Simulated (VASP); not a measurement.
# Mo2SeS3 in VASP: a series of runs

The runs below take Mo2SeS3 through single point, with PBEsol, r2SCAN+rVV10.

Program: VASP 6.6.1. These are calculated values, not measurements. Logs are shortened: lines on timing, memory, paths and dates and some standing lists are left out, and cuts for length are marked.

## Step 1: The cell of the first run

The structure is monoclinic, space group Cm (No. 8). Conventional cell: a = 10.079 Å, b = 3.814 Å, c = 6.728 Å, α = 90.00°, β = 112.46°, γ = 90.00°. Within 3.1 Å of Mo (site symmetry m) lie 5 S at 2.36 to 2.64 Å and 2 Se at 2.84 Å and 3 Mo at 2.88 to 2.92 Å. Mo (site symmetry m) has 4 S at 2.24 to 2.44 Å and 2 Se at 2.70 Å and 3 Mo at 2.88 to 2.92 Å within 3.0 Å. Within 3.6 Å of Se (site symmetry m) lie 6 S at 2.64 to 3.56 Å and 5 Mo at 2.70 to 3.54 Å. Within 3.2 Å of S (site symmetry m) lie 3 Mo at 2.36 to 2.44 Å and 4 S at 2.69 to 3.16 Å and 1 Se at 3.10 Å. Within 3.2 Å of S (site symmetry m) lie 3 Mo at 2.24 to 2.64 Å and 3 Se at 2.64 to 3.10 Å and 1 S at 3.12 Å. Within 3.2 Å of S (site symmetry m) lie 3 Mo at 2.35 to 2.47 Å and 3 S at 2.69 to 3.16 Å and 1 Se at 3.19 Å.

## Step 2: Single point, PBEsol

The input, INCAR:

```
ALGO     = Normal         # electronic algorithm
EDIFF    = 1E-6           # SCF threshold, eV
ENCUT    = 500            # plane-wave cutoff, eV
GGA      = PS             # functional
GGA_COMPAT= F            
ISIF     = 2              # what is computed and relaxed
ISMEAR   = -1             # smearing method
LASPH    = T              # aspherical terms in the spheres
LCHARG   = F              # write CHGCAR
LREAL    = F              # projectors in reciprocal space
LWAVE    = F              # write WAVECAR
NBANDS   = 35             # bands
NELM     = 120            # most SCF steps
PREC     = Accurate       # precision mode
SIGMA    = 0.03           # smearing width, eV
```

The input, KPOINTS:

```
k-points
0
Gamma
  6 6 4
```

The input, POSCAR:

```
Mo2SeS3
1.0
    4.9419997304     -1.9070261047      0.9865232579
    4.9419997304      1.9070261047      0.9865232579
   -3.7377009327      0.0000000000      5.5948228706
Mo Se S
2 1 3
Direct
    0.3889067748      0.3889067748      0.5137812062
    0.6650855512      0.6650855512      0.4679331831
    0.1088430072      0.1088430072      0.7083357222
    0.8347905139      0.8347905139      0.2892668739
    0.8644797719      0.8644797719      0.7687026092
    0.1378943910      0.1378943910      0.2519804055
```

Potentials or basis: VASP PAW PBE potentials, release 64 (Mo_sv, Se, S).

The run is started by

```sh
$ cat potpaw_PBE.64/Mo_sv/POTCAR potpaw_PBE.64/Se/POTCAR potpaw_PBE.64/S/POTCAR > POTCAR
$ mpirun -np 1 vasp_std > vasp.out
```

OUTCAR:

```text
EDIFF = 1E-6
   ENCUT = 500
   GGA = PS
   ISIF = 2
   ISMEAR = -1
   LASPH = T
   LREAL = F
   NELM = 120
   PREC = Accurate

 ion  position               nearest neighbor table
   1  0.389  0.389  0.514-   4 2.36   4 2.36   6 2.47   5 2.64   5 2.64   3 2.84   3 2.84   2 2.88
                             2 2.88   2 2.92
   2  0.665  0.665  0.468-   5 2.24   6 2.35   6 2.35   4 2.44   3 2.70   3 2.70   1 2.88   1 2.88
                             1 2.92
   3  0.109  0.109  0.708-   5 2.64   2 2.70   2 2.70   1 2.84   1 2.84
   4  0.835  0.835  0.289-   1 2.36   1 2.36   2 2.44   6 2.69   6 2.69
   5  0.864  0.864  0.769-   2 2.24   1 2.64   1 2.64   3 2.64
   6  0.138  0.138  0.252-   2 2.35   2 2.35   1 2.47   4 2.69   4 2.69

  LATTYP: Found a base centered monoclinic cell.
 ALAT       =    10.0790057989
 B/A-ratio  =     0.3784155189
 C/A-ratio  =     0.6675738398
 COS(beta)  =    -0.3819812042

  Lattice vectors:

 A1 = (   4.9419997304,  -1.9070261047,   0.9865232579)
 A2 = (   4.9419997304,   1.9070261047,   0.9865232579)
 A3 = (  -3.7377009327,   0.0000000000,   5.5948228706)

Analysis of symmetry for initial positions (statically):
=====================================================================
 Subroutine PRICEL returns:
 Original cell was already a primitive cell.

 Routine SETGRP: Setting up the symmetry group for a
 base centered monoclinic supercell.

 Subroutine GETGRP returns: Found  2 space group operations
 (whereof  2 operations were pure point group operations)
 out of a pool of  4 trial point group operations.

The static configuration has the point symmetry C_1h.

Analysis of symmetry for dynamics (positions and initial velocities):
=====================================================================
 Subroutine PRICEL returns:
 Original cell was already a primitive cell.

 Routine SETGRP: Setting up the symmetry group for a
 base centered monoclinic supercell.

 Subroutine GETGRP returns: Found  2 space group operations
 (whereof  2 operations were pure point group operations)
 out of a pool of  4 trial point group operations.

The dynamic configuration has the point symmetry C_1h.

 Subroutine INISYM returns: Found  2 space group operations
 (whereof  2 operations are pure point group operations),
 and found     1 'primitive' translations

----------------------------------------------------------------------------------------

                                     Primitive cell

  volume of cell :     119.5207

  direct lattice vectors                    reciprocal lattice vectors
     4.941999730 -1.907026105  0.986523258     0.089268807 -0.262188335  0.059637295
     4.941999730  1.907026105  0.986523258     0.089268807  0.262188335  0.059637295
    -3.737700933  0.000000000  5.594822871    -0.031481159  0.000000000  0.157705233

  length of vectors
     5.388259277  5.388259277  6.728480602     0.283316519  0.283316519  0.160816678

  position of ions in fractional coordinates (direct lattice)
     0.388906775  0.388906775  0.513781206
     0.665085551  0.665085551  0.467933183
     0.108843007  0.108843007  0.708335722
     0.834790514  0.834790514  0.289266874
     0.864479772  0.864479772  0.768702609
     0.137894391  0.137894391  0.251980405

  ion indices of the primitive-cell ions
   primitive index   ion index
                 1           1
                 2           2
                 3           3
                 4           4
                 5           5
                 6           6

----------------------------------------------------------------------------------------

 KPOINTS: k-points

Automatic generation of k-mesh.
 Grid dimensions read from file:
 generate k-points for:    6    6    4

 Generating k-lattice:

  Cartesian coordinates                     Fractional coordinates (reciprocal lattice)
     0.014878135 -0.043698056  0.009939549     0.166666667 -0.000000000 -0.000000000
     0.014878135  0.043698056  0.009939549    -0.000000000  0.166666667 -0.000000000
    -0.007870290  0.000000000  0.039426308     0.000000000  0.000000000  0.250000000

  Length of vectors
     0.047219420  0.047219420  0.040204169

  Shift w.r.t. Gamma in fractional coordinates (k-lattice)
     0.000000000  0.000000000  0.000000000

 Subroutine IBZKPT returns following result:
 ===========================================

 Found     47 irreducible k-points:

 Following reciprocal coordinates:
            Coordinates               Weight
  0.000000  0.000000  0.000000      1.000000
  0.166667  0.000000  0.000000      4.000000
  0.333333  0.000000  0.000000      4.000000
  0.500000  0.000000  0.000000      2.000000
  0.166667  0.166667  0.000000      2.000000
  0.333333  0.166667  0.000000      4.000000
[... 16 lines left out ...]
 -0.333333  0.166667  0.250000      4.000000
 -0.166667  0.166667  0.250000      4.000000
 [... further k-points ...]
   k-points           NKPTS =     47   k-points in BZ     NKDIM =     47   number of bands    NBANDS=     35
   number of dos      NEDOS =    301   number of ions     NIONS =      6
   total plane-waves  NPLWV =  80000
   dimension x,y,z NGX =    40 NGY =   40 NGZ =   50
   dimension x,y,z NGXF=    80 NGYF=   80 NGZF=  100
   ions per type =               2   1   3
   NGX,Y,Z   is equivalent  to a cutoff of  12.34, 12.34, 12.35 a.u.
   NGXF,Y,Z  is equivalent  to a cutoff of  24.68, 24.68, 24.71 a.u.
 SYSTEM =  unknown system
   PREC   = accura    normal or accurate (medium, high low for compatibility)
   ISTART =      0    job   : 0-new  1-cont  2-samecut
   ICHARG =      2    charge: 1-file 2-atom 10-const
   ISPIN  =      1    spin polarized calculation?
   LNONCOLLINEAR =      F non collinear calculations
   LSORBIT =      F    spin-orbit coupling
   LASPH  =      T    aspherical Exc in radial PAW
   ENCUT  =  500.0 eV  36.75 Ry    6.06 a.u.   9.82  9.82 12.27*2*pi/ulx,y,z
   NELM   =    120;   NELMIN=  2; NELMDL= -5     # of ELM steps
   EDIFF  = 0.1E-05   stopping-criterion for ELM
   LREAL  =      F    real-space projection
   EDIFFG = 0.1E-04   stopping-criterion for IOM
   NSW    =      0    number of steps for IOM
   IBRION =     -1    ionic relax: 0-MD 1-quasi-New 2-CG
   NFREE  =      0    steps in history (QN), initial steepest desc. (CG)
   ISIF   =      2    stress and relaxation
   ISYM   =      2    0-nonsym 1-usesym 2-fastsym
   POTIM  = 0.5000    time-step for ionic-motion
   TEBEG  =    0.0;   TEEND  =   0.0 temperature during run
   PSTRESS=    0.0 pullay stress
   NELECT =      52.0000    total number of electrons
   NUPDOWN=      -1.0000    fix difference up-down
   EMIN   =  10.00;   EMAX   =-10.00  energy-range for DOS
   EFERMI =   0.00;   METHOD = LEGACY
   ISMEAR =    -1;   SIGMA  =   0.03  broadening in eV -4-tet -1-fermi 0-gaus
   EFERMI_NEDOS =   21; number of points for ismear=-14 and -15
   IALGO  =     38    algorithm
   IMIX   =      4    mixing-type and parameters
     AMIX     =   0.40;   BMIX     =  1.00
     AMIX_MAG =   1.60;   BMIX_MAG =  1.00
  volume/ion in A,a.u.               =      19.92       134.43
  Fermi-wavevector in a.u.,A,eV,Ry     =   1.240495  2.344195 20.937009  1.538827
  Thomas-Fermi vector in A             =   2.374933
   LORBIT       =      0    0 simple, 1 ext, 2 COOP (PROOUT), +10 PAW based schemes
   GGA     = PS    functional components
   LHFCALC =     F    Hartree Fock is set to
   AEXX    =    0.0000 exact exchange contribution
   IVDW    =     0    specifies the selected vdW correction
   LEPSILON=     F    determine dielectric tensor
   LRPA    =     F    only Hartree local field effects (RPA)
 non-spin polarized calculation
  energy-cutoff  :      500.00
  volume of cell :      119.52
 maximum number of plane-waves:      3048
   NGX = 19   NGY = 19   NGZ = 25

 number of electron      52.0000000 magnetization

 Free energy of the ion-electron system (eV)
  ---------------------------------------------------
  ext. energy  EPLUGINS =         0.00000000
  ---------------------------------------------------
  free energy    TOTEN  =       -42.41522334 eV

  energy without entropy =      -42.41001270  energy(sigma->0) =      -42.41261802

 E-fermi :   6.4882     XC(G=0): -10.4065

 val. band max:        6.4742985699   @ k =  -0.3333  -0.3333   0.2500
 cond. band min:       6.4902496637   @ k =  -0.1667  -0.1667   0.2500
 fundamental gap:      0.0159510938
 Fermi energy:         6.4881784852

 k-point     1 :       0.0000    0.0000    0.0000
  band No.  band energies     occupation
      1     -54.8107      2.00000
      2     -54.6845      2.00000
      3     -29.1921      2.00000
      4     -29.0752      2.00000
      5     -29.0601      2.00000
      6     -28.8621      2.00000
[... 27 lines left out ...]
     34      10.3034      0.00000
     35      10.8642      0.00000

 k-point     2 :       0.1667    0.0000    0.0000
  band No.  band energies     occupation
      1     -54.8062      2.00000
      2     -54.6880      2.00000
      3     -29.1895      2.00000
      4     -29.0960      2.00000
      5     -29.0563      2.00000
      6     -28.8584      2.00000
[... 27 lines left out ...]
     34      10.4208      0.00000
     35      11.9295      0.00000

 k-point     3 :       0.3333    0.0000    0.0000
  band No.  band energies     occupation
      1     -54.7964      2.00000
      2     -54.6960      2.00000
      3     -29.1956      2.00000
      4     -29.1185      2.00000
      5     -29.0640      2.00000
      6     -28.8502      2.00000
[... 27 lines left out ...]
     34      10.1536      0.00000
     35      11.8644      0.00000

 k-point     4 :       0.5000    0.0000    0.0000
  band No.  band energies     occupation
      1     -54.7909      2.00000
      2     -54.7007      2.00000
      3     -29.2050      2.00000
      4     -29.1248      2.00000
      5     -29.0699      2.00000
      6     -28.8507      2.00000
[... 27 lines left out ...]
     34      10.0951      0.00000
     35      11.5631      0.00000

 k-point     5 :       0.1667    0.1667    0.0000
  band No.  band energies     occupation
      1     -54.8072      2.00000
      2     -54.6880      2.00000
      3     -29.1668      2.00000
      4     -29.0830      2.00000
      5     -29.0501      2.00000
      6     -28.8541      2.00000
[... 638 lines left out ...]
 k-point    22 :       0.5000    0.1667    0.2500
  band No.  band energies     occupation
      1     -54.7921      2.00000
      2     -54.7005      2.00000
      3     -29.1873      2.00000
      4     -29.1032      2.00000
      5     -29.0608      2.00000
      6     -28.8522      2.00000
[... 27 lines left out ...]
     34      10.0691      0.00000
     35      11.7207      0.00000

 k-point    23 :      -0.3333    0.1667    0.2500
  band No.  band energies     occupation
      1     -54.7909      2.00000
      2     -54.7007      2.00000
      3     -29.2142      2.00000
      4     -29.1089      2.00000
      5     -29.0717      2.00000
      6     -28.8512      2.00000
[... 27 lines left out ...]
     34      10.0624      0.00000
     35      11.8096      0.00000

 k-point    24 :      -0.1667    0.1667    0.2500
  band No.  band energies     occupation
      1     -54.7985      2.00000
      2     -54.6939      2.00000
      3     -29.2090      2.00000
      4     -29.1128      2.00000
      5     -29.0647      2.00000
      6     -28.8524      2.00000
[... 27 lines left out ...]
     34       9.9041      0.00000
     35      12.5771      0.00000

 [... further k-points ...]

------------------------ aborting loop because EDIFF is reached ----------------------------------------

  FORCE on cell =-STRESS in cart. coord.  units (eV):
  Direction    XX          YY          ZZ          XY          YZ          ZX
  --------------------------------------------------------------------------------------
  -------------------------------------------------------------------------------------
  Total        0.0884187      0.0775231      0.0744165      0.0000000      0.0000000      0.0121384
  in kB        1.1852547      1.0391988      0.9975542      0.0000000      0.0000000      0.1627151
  external PRESSURE =       1.0740026 kB  Pullay stress =       0.0000000 kB

 VOLUME and BASIS-vectors are now :
 -----------------------------------------------------------------------------
  energy-cutoff  :      500.00
  volume of cell :      119.52
      direct lattice vectors                 reciprocal lattice vectors
     4.941999730 -1.907026105  0.986523258     0.089268807 -0.262188335  0.059637295
     4.941999730  1.907026105  0.986523258     0.089268807  0.262188335  0.059637295
    -3.737700933  0.000000000  5.594822871    -0.031481159  0.000000000  0.157705233

 POSITION                                       TOTAL-FORCE (eV/Angst)
 -----------------------------------------------------------------------------------
      1.92359      0.00000      3.64185        -0.011637      0.000000      0.006784
      4.82471      0.00000      3.93025         0.017858      0.000000     -0.010752
     -1.57174      0.00000      4.17777         0.000925      0.000000      0.026572
      7.16988      0.00000      3.26548         0.000400      0.000000     -0.010851
      5.67134      0.00000      6.00641        -0.006716      0.000000     -0.000656
      0.42112      0.00000      1.68186        -0.000830      0.000000     -0.011098
 -----------------------------------------------------------------------------------
    total drift:                                0.000127     -0.000000     -0.000138

  FREE ENERGIE OF THE ION-ELECTRON SYSTEM (eV)
  ---------------------------------------------------
  free  energy   TOTEN  =       -42.4152233433 eV

  energy  without entropy=      -42.4100127022  energy(sigma->0) =      -42.41261802
```

Wall time 5.9 min (1 thread of Oxide Virtual Turin-like, shared host); peak memory 0.32 GiB.

What came out:

```
Free energy            : -42.4152 eV
Pressure               : 0.1 GPa
Largest force          : 0.027 eV/Å
Band gap on the k mesh : zero (bands 26 and 27 overlap by 0.46 eV)
```

Forces on the atoms (eV/Å):
```
Mo  -0.012  0.000  0.007
Mo   0.018  0.000 -0.011
Se   0.001  0.000  0.027
S    0.000  0.000 -0.011
S   -0.007  0.000 -0.001
S   -0.001  0.000 -0.011
```

Caveat: the PAW data sets were made with another functional, which shifts forces and pressure a little; this functional lacks dispersion, which binds layers or chains, so the pressure and a relaxed spacing across them are unreliable.

[end of part 1 of 2]

The gap in the log of VASP goes by the Fermi energy; the results here count the filled bands.